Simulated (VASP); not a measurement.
```
CELL_PARAMETERS angstrom
      0.00000     4.20418     4.20418
      4.20418     0.00000     4.20418
      4.20418     4.20418     0.00000
ATOMIC_POSITIONS crystal
  K  0.50000 0.50000 0.50000
  K  0.75000 0.75000 0.75000
  K  0.25000 0.25000 0.25000
  Sb 0.00000 0.00000 0.00000
```

The numbers are results of PBEsol GGA with spin-orbit coupling, VASP's PBE PAW potentials (set 64) (plane waves; VASP 6.6.1), not measurements. Numerical set-up: 400 eV cut-off, 4×4×4 Γ-centred mesh, Gaussian smearing of 0.050 eV, potentials K_sv Sb.

Estimate the energy per atom (σ→0), band gap (over mesh and band path) with the smallest direct gap where there is one.

```
Property                                                    Value
---------------------------------------------  ------------------
band gap (over mesh and band path)                        0.66 eV
smallest direct gap (over mesh and band path)             0.66 eV
energy per atom (σ→0)                          -231.2 kJ/mol-atom
```

Only differences to runs with the same potentials and settings are physical.

The structure comes from a computed database's K3Sb entry (Fm-3m); how it stands against other phases isn't given here. It was relaxed first.
